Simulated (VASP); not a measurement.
Output of a VASP run:

File OSZICAR:
```
       N       E                     dE             d eps       ncg     rms          rms(c)
DAV:   1     0.977663603290E+02    0.97766E+02   -0.85180E+03  1252   0.163E+03
DAV:   2    -0.293261011728E+01   -0.10070E+03   -0.98651E+02  1292   0.355E+02
DAV:   3    -0.106234620903E+02   -0.76909E+01   -0.75694E+01  1547   0.901E+01
DAV:   4    -0.108151119607E+02   -0.19165E+00   -0.19146E+00  1412   0.148E+01
DAV:   5    -0.108203176524E+02   -0.52057E-02   -0.52055E-02  1607   0.250E+00    0.392E+00
DAV:   6    -0.106283344760E+02    0.19198E+00   -0.44690E-01  1722   0.680E+00    0.241E+00
DAV:   7    -0.106161773248E+02    0.12157E-01   -0.72078E-02  1577   0.186E+00    0.103E+00
DAV:   8    -0.106134877045E+02    0.26896E-02   -0.65823E-03  1457   0.961E-01    0.926E-02
DAV:   9    -0.106133519856E+02    0.13572E-03   -0.71526E-04  1651   0.320E-01    0.622E-02
DAV:  10    -0.106133597756E+02   -0.77899E-05   -0.58150E-05  1380   0.641E-02    0.189E-02
DAV:  11    -0.106133584241E+02    0.13515E-05   -0.92144E-06  1607   0.338E-02    0.760E-03
DAV:  12    -0.106133584501E+02   -0.26020E-07   -0.70383E-07   821   0.118E-02
   1 F= -.10613358E+02 E0= -.10613152E+02  d E =-.106134E+02
       N       E                     dE             d eps       ncg     rms          rms(c)
DAV:   1    -0.113069865378E+02   -0.69363E+00   -0.14387E+01  1562   0.694E+01    0.469E+00
DAV:   2    -0.107538116895E+02    0.55317E+00   -0.10227E+00  1527   0.228E+01    0.201E+00
DAV:   3    -0.106294807784E+02    0.12433E+00   -0.34196E-01  1528   0.119E+01    0.325E-01
DAV:   4    -0.106261327672E+02    0.33480E-02   -0.13182E-02  1337   0.133E+00    0.164E-01
DAV:   5    -0.106245339647E+02    0.15988E-02   -0.13042E-03  1741   0.441E-01    0.330E-02
DAV:   6    -0.106244805962E+02    0.53369E-04   -0.61951E-05  1831   0.802E-02    0.165E-02
DAV:   7    -0.106244776872E+02    0.29090E-05   -0.64923E-06  1457   0.327E-02    0.252E-03
DAV:   8    -0.106244775823E+02    0.10489E-06   -0.38373E-07   741   0.934E-03
   2 F= -.10624478E+02 E0= -.10624292E+02  d E =-.111191E-01
       N       E                     dE             d eps       ncg     rms          rms(c)
DAV:   1    -0.107268986044E+02   -0.10242E+00   -0.22328E+00  1562   0.307E+01    0.172E+00
DAV:   2    -0.106512696995E+02    0.75629E-01   -0.12846E-01  1517   0.764E+00    0.767E-01
DAV:   3    -0.106323223612E+02    0.18947E-01   -0.58103E-02  1563   0.474E+00    0.108E-01
DAV:   4    -0.106318687640E+02    0.45360E-03   -0.21823E-03  1372   0.622E-01    0.542E-02
DAV:   5    -0.106316418849E+02    0.22688E-03   -0.15672E-04  1854   0.137E-01    0.165E-02
DAV:   6    -0.106316329902E+02    0.88947E-05   -0.33056E-05  1542   0.115E-01    0.632E-03
DAV:   7    -0.106316321099E+02    0.88031E-06   -0.31226E-06  1127   0.331E-02
   3 F= -.10631632E+02 E0= -.10631448E+02  d E =-.182737E-01
```

OUTCAR:
```
------------------------ aborting loop because EDIFF is reached ----------------------------------------
  FORCE on cell =-STRESS in cart. coord.  units (eV):
  Direction    XX          YY          ZZ          XY          YZ          ZX
  --------------------------------------------------------------------------------------
  Total       -0.0008609     -0.0008609     -0.0008609     -0.0000000      0.0000000      0.0000000
  in kB       -0.0334465     -0.0334465     -0.0334465     -0.0000000      0.0000000      0.0000000
  external PRESSURE =      -0.0334465 kB  Pullay stress =       0.0000000 kB
  volume of cell :       41.24
      direct lattice vectors                 reciprocal lattice vectors
     0.000000000  2.742163043  2.742163043    -0.182337809  0.182337809  0.182337809
     2.742163043  0.000000000  2.742163043     0.182337809 -0.182337809  0.182337809
     2.742163043  2.742163043  0.000000000     0.182337809  0.182337809 -0.182337809
  FREE ENERGIE OF THE ION-ELECTRON SYSTEM (eV)
  ---------------------------------------------------
  free  energy   TOTEN  =       -10.6316321099 eV

  energy  without entropy=      -10.6310803270  energy(sigma->0) =      -10.63144818

 reached required accuracy - stopping structural energy minimisation
```
(Selected blocks of OUTCAR.)

### POSCAR
```
SnP
1
    0.0000000000     2.7793350000     2.7793350000
    2.7793350000     0.0000000000     2.7793350000
    2.7793350000     2.7793350000     0.0000000000
Sn P
1 1
Direct
  0.5000000000   0.5000000000   0.5000000000
  0.0000000000   0.0000000000   0.0000000000
```

Write an INCAR and KPOINTS that could have produced this output.

Several could match; the one computed here: the input of the run itself, LDA (Ceperley-Alder, Perdew-Zunger), plane waves, VASP's LDA PAW potentials (set 64).

**INCAR**
```
NSW = 60
ALGO = Normal   # blocked Davidson
IBRION = 2   # conjugate gradients
EDIFF = 1E-6
EDIFFG = -0.01   # ionic stop
PREC = Accurate
SIGMA = 0.1   # width (eV)
LASPH = .True.
NELM = 100   # most electronic steps
LCHARG = .False.
ISMEAR = 1   # Methfessel-Paxton
SYSTEM = SnP
LWAVE = .False.
ISIF = 3
ENCUT = 400   # plane-wave cut-off (eV)
LMAXMIX = 4   # l cut-off of mixed one-centre charges
LREAL = .False.   # projection in real space or not
```

KPOINTS:
```
Automatic mesh
0
G
10 10 10
0 0 0
```

POTCAR, in this order: Sn_d P (LDA.64 set). Program: vasp_std.

Energy and stress use the plane-wave basis of the starting cell.

The structure comes from a computed database's SnP entry (Fm-3m); how it stands against other phases isn't given here. This run relaxes it. Symmetry was kept, so distortions that lower it aren't found. The electron count is odd and the run is not spin-polarised, which forces a metal.
